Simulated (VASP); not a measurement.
OSZICAR of a VASP run on CdS (wurtzite):

OSZICAR:
```
       N       E                     dE             d eps       ncg     rms          rms(c)
DAV:   1     0.254186041675E+03    0.25419E+03   -0.17800E+04  1056   0.149E+03
DAV:   2    -0.816875026355E+00   -0.25500E+03   -0.24856E+03  1164   0.366E+02
DAV:   3    -0.141842766384E+02   -0.13367E+02   -0.13330E+02  1284   0.858E+01
DAV:   4    -0.143227565905E+02   -0.13848E+00   -0.13843E+00  1224   0.874E+00
DAV:   5    -0.143251244453E+02   -0.23679E-02   -0.23675E-02  1290   0.109E+00    0.152E+01
DAV:   6    -0.133476156172E+02    0.97751E+00   -0.23732E+00  1400   0.196E+01    0.113E+01
DAV:   7    -0.133351752232E+02    0.12440E-01   -0.11560E+00  1224   0.667E+00    0.353E+00
DAV:   8    -0.133138083912E+02    0.21367E-01   -0.21937E-01  1308   0.536E+00    0.743E-01
DAV:   9    -0.133129649893E+02    0.84340E-03   -0.25039E-02  1194   0.232E+00    0.204E-01
DAV:  10    -0.133128026028E+02    0.16239E-03   -0.13664E-03  1278   0.501E-01    0.668E-02
DAV:  11    -0.133128590049E+02   -0.56402E-04   -0.22766E-04  1158   0.116E-01    0.340E-02
DAV:  12    -0.133128716666E+02   -0.12662E-04   -0.26557E-05  1236   0.445E-02    0.168E-02
DAV:  13    -0.133128739627E+02   -0.22962E-05   -0.64306E-06  1050   0.303E-02    0.625E-03
DAV:  14    -0.133128742358E+02   -0.27307E-06   -0.79589E-07   846   0.803E-03
   1 F= -.23293199E+01 E0= -.23293199E+01  d E =-.232932E+01
       N       E                     dE             d eps       ncg     rms          rms(c)
DAV:   1    -0.269768453994E+02   -0.13664E+02   -0.30128E+02  1182   0.197E+02    0.348E+01
DAV:   2    -0.116973053451E+02    0.15280E+02   -0.56113E+01  1116   0.108E+02    0.920E+00
DAV:   3    -0.110351040941E+02    0.66220E+00   -0.39731E+00  1170   0.160E+01    0.560E+00
DAV:   4    -0.109222151996E+02    0.11289E+00   -0.15769E-01  1116   0.243E+00    0.430E+00
DAV:   5    -0.108841155681E+02    0.38100E-01   -0.28734E-02  1284   0.170E+00    0.230E+00
DAV:   6    -0.108757390949E+02    0.83765E-02   -0.28861E-02  1110   0.114E+00    0.256E-01
DAV:   7    -0.108757625609E+02   -0.23466E-04   -0.15268E-03  1288   0.508E-01    0.995E-02
DAV:   8    -0.108758137077E+02   -0.51147E-04   -0.92572E-05  1170   0.727E-02    0.229E-02
DAV:   9    -0.108758128011E+02    0.90655E-06   -0.60198E-06  1278   0.196E-02
   2 F= -.19459961E+01 E0= -.19459961E+01  d E =0.383324E+00
       N       E                     dE             d eps       ncg     rms          rms(c)
DAV:   1    -0.178145635367E+02   -0.69387E+01   -0.11625E+02  1110   0.140E+02    0.218E+01
DAV:   2    -0.133920380271E+02    0.44225E+01   -0.11462E+01  1116   0.519E+01    0.103E+01
DAV:   3    -0.128905301606E+02    0.50151E+00   -0.97432E-01  1200   0.113E+01    0.912E+00
DAV:   4    -0.127170894704E+02    0.17344E+00   -0.24780E-01  1086   0.391E+00    0.207E+00
DAV:   5    -0.127100321541E+02    0.70573E-02   -0.18159E-02  1218   0.127E+00    0.793E-01
DAV:   6    -0.127097871939E+02    0.24496E-03   -0.22179E-03  1212   0.420E-01    0.499E-01
DAV:   7    -0.127094904254E+02    0.29677E-03   -0.92073E-04  1242   0.365E-01    0.536E-02
DAV:   8    -0.127095090132E+02   -0.18588E-04   -0.22001E-04  1140   0.121E-01    0.143E-02
DAV:   9    -0.127095117273E+02   -0.27142E-05   -0.53302E-06  1254   0.223E-02    0.795E-03
DAV:  10    -0.127095121416E+02   -0.41426E-06   -0.67304E-07   660   0.806E-03
   3 F= -.25609279E+01 E0= -.25609279E+01  d E =-.231608E+00
       N       E                     dE             d eps       ncg     rms          rms(c)
DAV:   1    -0.126871295165E+02    0.22382E-01   -0.42479E-02  1146   0.251E+00    0.331E-01
DAV:   2    -0.126853272069E+02    0.18023E-02   -0.49011E-03  1134   0.106E+00    0.141E-01
DAV:   3    -0.126851542350E+02    0.17297E-03   -0.55154E-04  1188   0.238E-01    0.118E-01
DAV:   4    -0.126851381557E+02    0.16079E-04   -0.50699E-05  1080   0.755E-02    0.215E-02
DAV:   5    -0.126851337001E+02    0.44557E-05   -0.30748E-05  1260   0.790E-02    0.112E-02
DAV:   6    -0.126851345153E+02   -0.81517E-06   -0.33293E-06   870   0.164E-02
   4 F= -.25612097E+01 E0= -.25612097E+01  d E =-.231890E+00
       N       E                     dE             d eps       ncg     rms          rms(c)
DAV:   1    -0.126692770154E+02    0.15857E-01   -0.19600E-02  1140   0.171E+00    0.224E-01
DAV:   2    -0.126684487021E+02    0.82831E-03   -0.22457E-03  1140   0.715E-01    0.951E-02
DAV:   3    -0.126683695990E+02    0.79103E-04   -0.25230E-04  1188   0.161E-01    0.800E-02
DAV:   4    -0.126683637016E+02    0.58974E-05   -0.23270E-05  1110   0.507E-02    0.147E-02
DAV:   5    -0.126683620926E+02    0.16090E-05   -0.14128E-05  1110   0.537E-02    0.760E-03
DAV:   6    -0.126683626020E+02   -0.50937E-06   -0.14572E-06   552   0.114E-02
   5 F= -.25611563E+01 E0= -.25611563E+01  d E =-.231836E+00
       N       E                     dE             d eps       ncg     rms          rms(c)
DAV:   1    -0.127022446451E+02   -0.33883E-01   -0.88617E-02  1086   0.331E+00    0.424E-01
DAV:   2    -0.126994628963E+02    0.27817E-02   -0.89492E-03  1170   0.134E+00    0.180E-01
DAV:   3    -0.126991977543E+02    0.26514E-03   -0.85744E-04  1194   0.288E-01    0.150E-01
DAV:   4    -0.126991456389E+02    0.52115E-04   -0.87822E-05  1116   0.930E-02    0.251E-02
DAV:   5    -0.126991342340E+02    0.11405E-04   -0.43255E-05  1284   0.946E-02    0.134E-02
DAV:   6    -0.126991337903E+02    0.44371E-06   -0.50671E-06  1080   0.178E-02
   6 F= -.25612012E+01 E0= -.25612012E+01  d E =-.449346E-04
       N       E                     dE             d eps       ncg     rms          rms(c)
DAV:   1    -0.126864993127E+02    0.12635E-01   -0.16463E-02  1092   0.142E+00    0.184E-01
DAV:   2    -0.126859682225E+02    0.53109E-03   -0.16904E-03  1170   0.584E-01    0.776E-02
DAV:   3    -0.126859204172E+02    0.47805E-04   -0.16378E-04  1200   0.125E-01    0.644E-02
DAV:   4    -0.126859163353E+02    0.40819E-05   -0.16599E-05  1110   0.416E-02    0.108E-02
DAV:   5    -0.126859154440E+02    0.89136E-06   -0.79602E-06  1020   0.408E-02
   7 F= -.25612660E+01 E0= -.25612660E+01  d E =-.109662E-03
```

Q: Which electronic solver shows in the log?

A: It is blocked Davidson (ALGO = Normal, or the opening steps of other solvers). The INCAR had ALGO = Normal.

Q: Can the final energy be trusted as converged?

A: Self-consistency was reached. It stopped with EDIFF = 1E-6, NELM = 100, NSW = 40 and EDIFFG = -0.02 after 7 ionic steps (PBEsol GGA, plane waves, VASP's PBE PAW potentials (set 64)). Energy and stress use the plane-wave basis of the starting cell.

The compound is CdS in the wurtzite structure. This run relaxes it under an external pressure of 20 GPa, so the F and E0 values on the ionic-step lines are enthalpies, with the pressure–volume term included. Real CdS leaves wurtzite for rocksalt well below this pressure, so the compressed wurtzite cell is hypothetical. Symmetry was kept, so distortions that lower it aren't found.
